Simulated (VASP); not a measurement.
Computed with PBE GGA, VASP's PBE PAW potentials (set 64) (plane waves; VASP 6.6.1).

A VASP calculation is set up with these files.

### INCAR
```
SYSTEM = PbTe
PREC = Accurate; ENCUT = 500; LREAL = .False.
LASPH = .True.
EDIFF = 1E-6; NELM = 100; ALGO = Normal
LMAXMIX = 4
ISMEAR = 0; SIGMA = 0.05
GGA = PE
IBRION = 2; NSW = 40; ISIF = 3
EDIFFG = -0.02; PSTRESS = 100
LWAVE = .False.; LCHARG = .False.
```

File KPOINTS:
```
Regular mesh
0
gamma
  7 7 7
0 0 0
```

### POSCAR
```
PbTe
1.0
  0.0000000000   3.0986949220   3.0986949220
  3.0986949220   0.0000000000   3.0986949220
  3.0986949220   3.0986949220   0.0000000000
Te Pb
1 1
direct
  0.5000000000   0.5000000000   0.5000000000
  0.0000000000   0.0000000000   0.0000000000
```

POTCAR, in this order: Te Pb_d (PBE.64 set). Program: vasp_std.

Problem. What does the run give for the energy per atom (σ→0), volume per atom?

Solution. 
The energy per atom (σ→0) is -3.610 eV/atom and the volume per atom is 29.72 Å³/atom.

File OSZICAR:
```
...
       N       E                     dE             d eps       ncg     rms          rms(c)
DAV:   1    -0.722017969634E+01   -0.76487E-02   -0.20185E-02   698   0.268E+00    0.140E-01
DAV:   2    -0.721964779630E+01    0.53190E-03   -0.10909E-03   692   0.652E-01    0.502E-02
DAV:   3    -0.721955079375E+01    0.97003E-04   -0.39424E-04   704   0.356E-01    0.939E-03
DAV:   4    -0.721954962579E+01    0.11680E-05   -0.74111E-06   572   0.290E-02    0.727E-03
DAV:   5    -0.721954798980E+01    0.16360E-05   -0.12665E-06   418   0.135E-02    0.216E-03
DAV:   6    -0.721954770389E+01    0.28591E-06   -0.44543E-07   298   0.116E-02
   3 F= -.35093659E+01 E0= -.35093659E+01  d E =-.153944E-04
```

The compound is PbTe in the rock salt structure. This run relaxes it under an external pressure of 10 GPa. F and E0 in the last line of OSZICAR are therefore enthalpies of the two-atom cell, with the pressure–volume term, while the energy per atom leaves that term out. Symmetry was kept, so distortions that lower it aren't found.
